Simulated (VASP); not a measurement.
Computed with exact exchange on PBE orbitals, VASP's PBE PAW potentials (set 64) (plane waves; VASP).

VASP input:

INCAR:
```
SYSTEM  =  Al
PREC  =  Normal; ENCUT  =  350; LREAL  =  .False.
LASPH  =  .True.; ISYM  =  3
EDIFF  =  1E-8; NELM  =  1; ALGO  =  Eigenval
ISMEAR  =  -1; SIGMA  =  0.1
GGA  =  PE; AGGAC  =  0.0; ALDAC  =  0.0
LHFCALC  =  .True.; AEXX  =  1.0; PRECFOCK  =  Normal
LWAVE  =  .False.; LCHARG  =  .False.
```

### KPOINTS
```
Automatic mesh
0
G
 8 8 8
```

POSCAR:
```
Al
1.0
  0.0000000000   1.9976320000   1.9976320000
  1.9976320000   0.0000000000   1.9976320000
  1.9976320000   1.9976320000   0.0000000000
Al
1
direct
  0.0000000000   0.0000000000   0.0000000000
```

POTCAR, in this order: Al_GW (PBE.64 set). Program: vasp_std. Read from the step before: WAVECAR.

Output

### OSZICAR
```
       N       E                     dE             d eps       ncg     rms          rms(c)
EIG:   1    -0.436834589293E+01   -0.43683E+01    0.00000E+00     0   0.000E+00
   1 F= -.43683459E+01 E0= -.43621777E+01  d E =-.123365E-01
```

### OUTCAR
```
------------------------ aborting loop because EDIFF is reached ----------------------------------------
  volume of cell :       15.94
      direct lattice vectors                 reciprocal lattice vectors
     0.000000000  1.997632000  1.997632000    -0.250296351  0.250296351  0.250296351
     1.997632000  0.000000000  1.997632000     0.250296351 -0.250296351  0.250296351
     1.997632000  1.997632000  0.000000000     0.250296351  0.250296351 -0.250296351
 POSITION                                       TOTAL-FORCE (eV/Angst)
 -----------------------------------------------------------------------------------
      0.00000      0.00000      0.00000        -0.000000     -0.000000      0.000000
 -----------------------------------------------------------------------------------
    total drift:                               -0.000000     -0.000000     -0.000000
  FREE ENERGIE OF THE ION-ELECTRON SYSTEM (eV)
  ---------------------------------------------------
  free  energy   TOTEN  =        -4.3683458929 eV

  energy  without entropy=       -4.3560094371  energy(sigma->0) =       -4.36217766

  exchange ACFDT corr.  =        -0.04351592  see jH, gK, PRB 81, 115126
```
(Selected blocks of OUTCAR.)

The energy is that of exact exchange on PBE orbitals and holds no correlation energy.

The compound is Al in the fcc structure. This cell is one point of a volume scan, at 0.96 of the reference volume. The k-mesh is coarse (spacing up to 0.34 per Å, 2π included), so the numbers may not be converged in it.
